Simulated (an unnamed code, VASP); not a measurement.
# Ti in two plane-wave programs

One calculation is typed for both programs; each brings its own data sets and cutoff. How far apart do they land?

Program: the unnamed code. Level of theory: plane waves, with VASP 6.6.1 beside it; single point at PBEsol. Results are calculated unless marked as measured.

In doubt: too few empty bands were carried, so the values of those runs are not to be relied on.

**1. The structure**

It takes space group P6_3/mmc (No. 194, hexagonal). Conventional cell: a = 2.888 Å, b = 2.888 Å, c = 4.580 Å, α = 90.00°, β = 90.00°, γ = 120.00°. Nearest to Ti lie 12 Ti at 2.83 to 2.89 Å.

**2. The unnamed code: single point, PBEsol**

The unnamed code runs on its default PAW (the set named soft_2) files.

A single point gives forces, pressure and levels at one fixed geometry, so differences don't come from the geometry; what else differs is listed under the comparison.

File input.yaml:

```yaml
crystal:
  lattice:
    - [8.664016509, 0.0, 0.0]
    - [-4.3320082545, 7.5032583957, 0.0]
    - [0.0, 0.0, 9.1592675436]
  atoms:
    - { symbol: Ti, position: [0.0, 0.0, 0.0] }
    - { symbol: Ti, position: [0.0, 0.0, 0.5] }
    - { symbol: Ti, position: [0.0, 0.3333333333, 0.0] }
    - { symbol: Ti, position: [0.0, 0.3333333333, 0.5] }
    - { symbol: Ti, position: [0.0, 0.6666666667, 0.0] }
    - { symbol: Ti, position: [0.0, 0.6666666667, 0.5] }
    - { symbol: Ti, position: [0.3333333333, 0.0, 0.0] }
    - { symbol: Ti, position: [0.3333333333, 0.0, 0.5] }
    - { symbol: Ti, position: [0.3333333333, 0.3333333333, 0.0] }
    - { symbol: Ti, position: [0.3333333333, 0.3333333333, 0.5] }
    - { symbol: Ti, position: [0.3333333333, 0.6666666667, 0.0] }
    - { symbol: Ti, position: [0.3333333333, 0.6666666667, 0.5] }
    - { symbol: Ti, position: [0.6666666667, 0.0, 0.0] }
    - { symbol: Ti, position: [0.6666666667, 0.0, 0.5] }
    - { symbol: Ti, position: [0.6666666667, 0.3333333333, 0.0] }
    - { symbol: Ti, position: [0.6666666667, 0.3333333333, 0.5] }
    - { symbol: Ti, position: [0.6666666667, 0.6666666667, 0.0] }
    - { symbol: Ti, position: [0.6666666667, 0.6666666667, 0.5] }
    - { symbol: Ti, position: [0.1111111111, 0.2222222222, 0.25] }
    - { symbol: Ti, position: [0.1111111111, 0.2222222222, 0.75] }
    - { symbol: Ti, position: [0.1111111111, 0.5555555556, 0.25] }
    - { symbol: Ti, position: [0.1111111111, 0.5555555556, 0.75] }
    - { symbol: Ti, position: [0.1111111111, 0.8888888889, 0.25] }
    - { symbol: Ti, position: [0.1111111111, 0.8888888889, 0.75] }
    - { symbol: Ti, position: [0.4444444444, 0.2222222222, 0.25] }
    - { symbol: Ti, position: [0.4444444444, 0.2222222222, 0.75] }
    - { symbol: Ti, position: [0.4444444444, 0.5555555556, 0.25] }
    - { symbol: Ti, position: [0.4444444444, 0.5555555556, 0.75] }
    - { symbol: Ti, position: [0.4444444444, 0.8888888889, 0.25] }
    - { symbol: Ti, position: [0.4444444444, 0.8888888889, 0.75] }
    - { symbol: Ti, position: [0.7777777778, 0.2222222222, 0.25] }
    - { symbol: Ti, position: [0.7777777778, 0.2222222222, 0.75] }
    - { symbol: Ti, position: [0.7777777778, 0.5555555556, 0.25] }
    - { symbol: Ti, position: [0.7777777778, 0.5555555556, 0.75] }
    - { symbol: Ti, position: [0.7777777778, 0.8888888889, 0.25] }
    - { symbol: Ti, position: [0.7777777778, 0.8888888889, 0.75] }
hamiltonian:
  xc: pbesol
  pseudopotentials: { kind: paw }
kpoints:
  mp_grid: { grid: [5, 5, 4] }
scf:
  occupations: { method: methfessel_paxton, width: 0.2 }
  n_extra_bands: 13
output:
  forces: true
  stress: true
  eigenvalues: true
```

Run with:

```sh
dft run input.yaml --threads 8 --pin off --max-ram 18432MiB --backend cpu --events-out ev --progress --plain --runs-dir out
```

Numbers of over 12 decimals in the logs are rounded to 6 here.

The program printed:

```text
scf.n_extra_bands = 13 over 216 filled bands (N_el = 432.0): the run solves 229 bands
Engine: dft, aarch64-unknown-linux-gnu
Pseudopotentials: kind: paw
Pseudopotential: Ti, paw, valence charge 12, recommended cutoff 420 eV (normal), Ti.paw
Functional definition: PBEsol
  exchange = pbesol_x
  correlation = pbesol_c
Crystal: 36 atoms, lattice volume = 595.429 Å³
Basis set: ecut = 420 eV, 11653 PW (Γ), exchange–correlation on 120×120×128 points (8 copies of the dense FFT grid, shifted against one another)
Bands: 229, of which v1, the nominal top of the filled ones, is band 216 counted from 1 (215 counted from 0)
Symmetry: 432 space group operations
Space group: P63/mmc (ITA 194), of the structure as read, at distance tolerance 8.4e-5 Å
k-points: 15 of 100
Non-local potential: Ti, projectors of the file, l = 0: 3, l = 1: 2, l = 2: 3, l = 3: 1
PAW form: soft (Blöchl's): semilocal exchange-correlation on the pseudo side does not see the compensation charge
PAW frozen core: Ti, regenerated for the run's functional, and the local potential with it (the file was generated under x = pbe(κ = 0.804, μ = 0.219515), c = pbe(β = 0.066725))
PAW one-centre angular grid: Ti, 590 points (default); XC on 64 Gauss nodes
Initial density: superposition of atomic densities (neutral atoms: chi_scale 0, normalization atom), corrected by the library's trained network
Initial wavefunctions: pseudopotential atomic-orbital guess
Functional: x = pbesol(κ = 0.804, μ = 0.123457), c = pbesol(β = 0.046)
SCF iter   1: F=—  HF=-89060.327823 eV  |F-HF|=—  |Δ(HF+E_count)|=         —  Δρ=8.65e-3  dr2=3.32e-1  ethr=1.77e-3  ⟨swp⟩=5.9  Hψ=14356  notcnv=0
preconditioner: auto → Kerker (q_TF=auto, 2.586 Å⁻¹)  [metal: Δε(μ)=0.023 eV  Ē_g=2.052 eV  σ=0.200 eV  W_gap=0.10  n_scr=162 (ndim 8)  ℏωp=18.3 eV  f_vac=0.000  D(μ)=35.04/eV (n_scr^D=362)]
SCF iter   2: F=—  HF=-89060.229463 eV  |F-HF|=—  |Δ(HF+E_count)|=   9.84e-2  S|Δr|=    0.00e0  Δρ=3.40e-3  dr2=4.91e-2  ethr=7.69e-5  ⟨swp⟩=2.0  Hψ=5253  notcnv=0
SCF iter   3: F=—  HF=-89060.216048 eV  |F-HF|=—  |Δ(HF+E_count)|=   1.34e-2  S|Δr|=    0.00e0  Δρ=7.34e-4  dr2=1.81e-3  ethr=1.14e-5  ⟨swp⟩=2.1  Hψ=4452  notcnv=0
SCF iter   4: F=—  HF=-89060.216193 eV  |F-HF|=—  |Δ(HF+E_count)|=   1.45e-4  S|Δr|=    0.00e0  Δρ=1.28e-4  dr2=7.71e-5  ethr=4.19e-7  ⟨swp⟩=2.7  Hψ=4589  notcnv=0
SCF iter   5: F=—  HF=-89060.216087 eV  |F-HF|=—  |Δ(HF+E_count)|=   1.06e-4  S|Δr|=    0.00e0  Δρ=2.84e-5  dr2=4.79e-6  ethr=1.78e-8  ⟨swp⟩=2.6  Hψ=4683  notcnv=0
SCF iter   6: F=—  HF=-89060.216086 eV  |F-HF|=—  |Δ(HF+E_count)|=   1.05e-6  S|Δr|=    0.00e0  Δρ=6.61e-6  dr2=2.46e-7  ethr=1.11e-9  ⟨swp⟩=3.0  Hψ=5073  notcnv=0
SCF iter   7: F=-89060.216086 eV  HF=-89060.216086 eV  |F-HF|=1.60e-10  |Δ(HF+E_count)|=   5.23e-8  S|Δr|=    0.00e0  Δρ=9.06e-7  dr2=3.13e-9  ethr=2.31e-11  ⟨swp⟩=5.3  Hψ=11700  notcnv=0
WARN: the bands leave out some 4.593e-2 electrons a cell, over the threshold 1e-3 (by scf.eigensolver.empty_state_threshold): the first level above them, at 14.3683 eV, would hold -4.734e-2 of 2 at k-index 13, k = (0.2000, 0.4000, 0.2500) — raise scf.n_extra_bands (try 260 bands in all)
SCF 1 converged in 7 iterations: F = -89060.216086 eV  dr2 = 3.13e-9
  greatest PAW one-centre occupation: 0.999 electrons in one spin orbital (limit 2), on the Ti atom at site 35 (counted from 0), in its partial waves of l = 0
SCF converged after 7 iterations
Stability not checked: this state was not tested for a lower state beside it, because cold or Methfessel-Paxton smearing, or corrected tetrahedra, fill the levels in a way that the test cannot read (fill_not_monotonic; see scf.lower_state_search)
Free energy (F): -89060.216086 eV
Harris-Foulkes:  -89060.216086 eV  (|F-HF|=1.60e-10)
Internal energy: -89060.272237 eV  (E = F + TS)
E sigma→0 (E₀):  -89060.230124 eV
Entropy (-TS):   0.056151 eV (1.560 meV/atom)
Fermi energy:    14.050901 eV
--- Per-component energies (eV) ---
  E_band       = -5320.264966
  E_kinetic    = 9841.046940
  E_local      = -28303.925714  (includes V_loc(G=0)·N_el)
  E_nonlocal   = 338.571996
  E_hartree    = 11669.857354
  E_xc         = -3493.642010
  E_vxc        = -4390.736129  (∫ρ·V_xc dr)
  E_paw        = -36813.645537  (= ΣΔE_a)
  E_vpaw       = -6144.936676  (= ΣTr[D̂ρ^β])
  E_aug_tail   = 0.003815  (compensation charges beyond the density's cutoff)
  E_ewald      = -42303.556917
  E_core_change = 5.017835  (= ΣΔE_core)
  E_smearing   = 0.056151  (= −TS)
  E_closure    = -0.000000  (closes the sum)
  Σ components = -89060.216086   (vs F -89060.216086, Δ=0.00e0)
--- Forces (eV/Å), atoms counted from 1 ---
  atom   1  Ti     0.00000000     0.00000000     0.00000000
  atom   2  Ti     0.00000000     0.00000000     0.00000000
  atom   3  Ti     0.00000000     0.00000000     0.00000000
  atom   4  Ti    -0.00000000     0.00000000     0.00000000
  atom   5  Ti    -0.00000000     0.00000000     0.00000000
  atom   6  Ti    -0.00000000     0.00000000     0.00000000
  atom   7  Ti    -0.00000000     0.00000000     0.00000000
  atom   8  Ti     0.00000000     0.00000000     0.00000000
  atom   9  Ti    -0.00000000     0.00000000     0.00000000
  atom  10  Ti    -0.00000000     0.00000000     0.00000000
  atom  11  Ti    -0.00000000     0.00000000     0.00000000
  atom  12  Ti    -0.00000000     0.00000000     0.00000000
  atom  13  Ti     0.00000000     0.00000000     0.00000000
  atom  14  Ti    -0.00000000     0.00000000     0.00000000
  atom  15  Ti     0.00000000     0.00000000     0.00000000
  atom  16  Ti     0.00000000     0.00000000     0.00000000
  atom  17  Ti     0.00000000     0.00000000     0.00000000
  atom  18  Ti     0.00000000     0.00000000     0.00000000
  atom  19  Ti    -0.00000000    -0.00000000    -0.00000000
  atom  20  Ti    -0.00000000    -0.00000000    -0.00000000
  atom  21  Ti    -0.00000000    -0.00000000    -0.00000000
  atom  22  Ti    -0.00000000    -0.00000000    -0.00000000
  atom  23  Ti    -0.00000000    -0.00000000    -0.00000000
  atom  24  Ti    -0.00000000    -0.00000000    -0.00000000
[...]
atom  29  Ti     0.00000000    -0.00000000    -0.00000000
  atom  30  Ti    -0.00000000    -0.00000000    -0.00000000
  atom  31  Ti    -0.00000000    -0.00000000    -0.00000000
  atom  32  Ti     0.00000000    -0.00000000    -0.00000000
  atom  33  Ti    -0.00000000    -0.00000000    -0.00000000
  atom  34  Ti     0.00000000    -0.00000000    -0.00000000
  atom  35  Ti     0.00000000    -0.00000000    -0.00000000
  atom  36  Ti     0.00000000    -0.00000000    -0.00000000
  max |Σ_I F_I| component: 1.95e-17 eV/Å
--- Stress (GPa, compression-positive) ---
        1.443531       0.000000       0.000000
       -0.000000       1.443531       0.000000
        0.000000       0.000000       1.127574
  P = ⅓ Tr σ = 1.3382 GPa (13.382 kbar)
--- Band table (eV; the first three rows and the last of 15) ---
  k-point 0: bands = [... 212 lower, 13.8508, 13.8508, 13.8508, 13.8508, 14.1203, 14.1203, 14.2684, 14.2684, ... 9 higher]
  k-point 1: bands = [... 212 lower, 13.9174, 13.9174, 13.9174, 13.9174, 14.0316, 14.2098, 14.2098, 14.2098, ... 9 higher]
  k-point 2: bands = [... 212 lower, 14.0671, 14.0671, 14.0671, 14.0671, 14.0671, 14.0671, 14.0671, 14.0671, ... 9 higher]
  k-point 14: bands = [... 212 lower, 14.0339, 14.0339, 14.0339, 14.0339, 14.2623, 14.2623, 14.2623, 14.2623, ... 9 higher]
```

Wall time 27 s (8 threads of Arm Neoverse V1, shared host); peak memory 6.5 GiB.

The column dr2 measures how far the density is from self-consistency, as an energy; F and HF (Harris–Foulkes) agree once it is small.

The run ends at a pressure of 1.34 GPa.

**3. VASP: single point, PBEsol**

The same cell, functional, mesh and smearing now go to VASP, with its own data sets and cutoff.

Lines of VASP's logs that name or quote its potential files are left out.

File INCAR:

```
SYSTEM = Ti
PREC = Normal
ENCUT = 300
EDIFF = 1E-05
NELM = 120
ISMEAR = 1
SIGMA = 0.2
LREAL = Auto
ALGO = Fast
GGA = PS
LORBIT = 11
LWAVE = .FALSE.
LCHARG = .FALSE.
KPAR = 4
NCORE = 2
```

File POSCAR:

```
Ti
1.0
    8.6640165090      0.0000000000      0.0000000000
   -4.3320082545      7.5032583957      0.0000000000
    0.0000000000      0.0000000000      9.1592675436
Ti
36
Direct
    0.0000000000      0.0000000000      0.0000000000
    0.0000000000      0.0000000000      0.5000000000
    0.0000000000      0.3333333333      0.0000000000
    0.0000000000      0.3333333333      0.5000000000
    0.0000000000      0.6666666667      0.0000000000
    0.0000000000      0.6666666667      0.5000000000
    0.3333333333      0.0000000000      0.0000000000
    0.3333333333      0.0000000000      0.5000000000
    0.3333333333      0.3333333333      0.0000000000
    0.3333333333      0.3333333333      0.5000000000
    0.3333333333      0.6666666667      0.0000000000
    0.3333333333      0.6666666667      0.5000000000
    0.6666666667      0.0000000000      0.0000000000
    0.6666666667      0.0000000000      0.5000000000
    0.6666666667      0.3333333333      0.0000000000
    0.6666666667      0.3333333333      0.5000000000
    0.6666666667      0.6666666667      0.0000000000
    0.6666666667      0.6666666667      0.5000000000
    0.1111111111      0.2222222222      0.2500000000
    0.1111111111      0.2222222222      0.7500000000
    0.1111111111      0.5555555556      0.2500000000
    0.1111111111      0.5555555556      0.7500000000
    0.1111111111      0.8888888889      0.2500000000
    0.1111111111      0.8888888889      0.7500000000
    0.4444444444      0.2222222222      0.2500000000
    0.4444444444      0.2222222222      0.7500000000
    0.4444444444      0.5555555556      0.2500000000
    0.4444444444      0.5555555556      0.7500000000
    0.4444444444      0.8888888889      0.2500000000
    0.4444444444      0.8888888889      0.7500000000
    0.7777777778      0.2222222222      0.2500000000
    0.7777777778      0.2222222222      0.7500000000
    0.7777777778      0.5555555556      0.2500000000
    0.7777777778      0.5555555556      0.7500000000
    0.7777777778      0.8888888889      0.2500000000
    0.7777777778      0.8888888889      0.7500000000
```

File KPOINTS:

```
Automatic mesh
0
Gamma
5 5 4
0 0 0
```

Potentials, in the order of the species: Ti (PBE family, release 64).

Run with:

```sh
mpirun -np 8 vasp_std
```

The program printed:

```text
[banner, memory and clock lines left out]
running    8 mpi-ranks, on    1 nodes
[...]
|                                                                             |
|               ----> ADVICE to this user running VASP <----                  |
|                                                                             |
|     You enforced a specific xc type in the INCAR file but a different       |
|     [... a line on the potential file left out ...]
|     I HOPE YOU KNOW WHAT YOU ARE DOING!                                     |
|                                                                             |

 LDA part: xc-table for (Slater+PW92), standard interpolation
 POSCAR, INCAR and KPOINTS ok, starting setup
[...]
entering main loop
       N       E                     dE             d eps       ncg     rms          rms(c)
DAV:   1     0.428505565176E+03    0.42851E+03   -0.32293E+04  2730   0.895E+02
DAV:   2    -0.231661374369E+03   -0.66017E+03   -0.63977E+03  2730   0.241E+02
DAV:   3    -0.330787065112E+03   -0.99126E+02   -0.93476E+02  4204   0.784E+01
DAV:   4    -0.337939194672E+03   -0.71521E+01   -0.69540E+01  4060   0.232E+01
[...]
RMM:  24    -0.298166497183E+03    0.14965E-04    0.14532E-04   980   0.226E-03    0.208E-04
RMM:  25    -0.298166484859E+03    0.12324E-04    0.12075E-04   888   0.219E-03    0.116E-04
RMM:  26    -0.298166474990E+03    0.98692E-05    0.96839E-05   781   0.214E-03
   1 F= -.29816647E+03 E0= -.29818976E+03  d E =0.698618E-01
```

From OUTCAR (step 3):

```text
  Total        0.2284999      0.2284999     -1.0176919     -0.0000000      0.0000000      0.0000000
  in kB        0.6148465      0.6148465     -2.7384005     -0.0000000      0.0000000      0.0000000
  external PRESSURE =      -0.5029025 kB  Pullay stress =       0.0000000 kB

 POSITION                                       TOTAL-FORCE (eV/Angst)
 -----------------------------------------------------------------------------------
      0.00000      0.00000      0.00000        -0.000000      0.000000     -0.000000
      0.00000      0.00000      4.57963        -0.000000      0.000000     -0.000000
     -1.44400      2.50109      0.00000        -0.000000      0.000000      0.000000
     -1.44400      2.50109      4.57963        -0.000000      0.000000     -0.000000
     -2.88801      5.00217      0.00000        -0.000000      0.000000      0.000000
     -2.88801      5.00217      4.57963        -0.000000      0.000000     -0.000000
      2.88801      0.00000      0.00000        -0.000000      0.000000     -0.000000
      2.88801      0.00000      4.57963        -0.000000      0.000000      0.000000
      1.44400      2.50109      0.00000         0.000000      0.000000     -0.000000
      1.44400      2.50109      4.57963         0.000000      0.000000      0.000000
     -0.00000      5.00217      0.00000         0.000000      0.000000     -0.000000
     -0.00000      5.00217      4.57963         0.000000      0.000000      0.000000
      5.77601      0.00000      0.00000        -0.000000      0.000000      0.000000
      5.77601      0.00000      4.57963        -0.000000      0.000000     -0.000000
[...]
-----------------------------------------------------------------------------------
    total drift:                               -0.000000      0.000000     -0.000000

  FREE ENERGIE OF THE ION-ELECTRON SYSTEM (eV)
  ---------------------------------------------------
  free  energy   TOTEN  =      -298.1664749902 eV

  energy  without entropy=     -298.2363368278  energy(sigma->0) =     -298.18976227

[... 2 further parts left out ...]
[key lines of the parts left out:]
E-fermi :   3.2435
```

The data set Ti keeps the semicore shell frozen, which is cheaper and a little less accurate.

**4. Comparison**

Known differences besides the potentials themselves: the data sets hold 432 valence electrons in the unnamed code (default PAW (the set named soft_2) files) and 144 in VASP; the cutoff is 420 eV in the unnamed code and 300 eV in VASP (PREC = Normal, projectors in real space); the unnamed code makes its cores anew for this functional, VASP keeps those of its PBE data sets; VASP leaves aspherical gradient terms in its spheres out (LASPH is not set), the unnamed code keeps them; the unnamed code's log warns that its bands leave out some electrons. Total energies have different zeros and are not compared.

The two programs side by side:

```csv
quantity,unnamed code,VASP,difference
pressure (GPa),1.34,-0.05,+1.39
```

**5. Further runs**

Further runs change the set-up of one program: the unnamed code's method, potentials or start, or VASP's data sets, cutoff or form of LDA. The table gives the unnamed code less VASP for each quantity, since a change that brings one quantity closer may part another.

```csv
run,pressure (GPa)
as above,1.4
cores kept as stored,1.4
```

The further unnamed-code run took 32 s on 8 threads of Arm Neoverse V1, shared host.

**6. Outcome**

| Item | Value |
| --- | --- |
| difference in pressure (single point, PBEsol) | 1.4 GPa |

In words: The difference in pressure is 1.4 GPa (single point, PBEsol), beyond the 1 GPa picked in this series as the mark of a large difference. For single point, PBEsol, no further run moves any of the tabulated differences by more than a quarter of its size. 2 further runs of this series are not shown here. Such differences can come from data sets, numerical settings and the points named under the comparisons, not from the functional's error against experiment.

[Lines on the potential files, build, host, timing and source positions are cut from VASP's logs without a mark.]

[Logs are printed without paths, hosts, clocks, repeated set-up lines and the standing remarks that a program may print on its own settings, such as how far it seeks lower states.]

[Hosts, paths, dates, database ids (printed as entryN), source tags and the programs' standing remarks are cut or masked in the printed files.]

[The remark on too few empty bands rests on warnings of the unnamed-code runs; the VASP runs of these pairs gave none.]
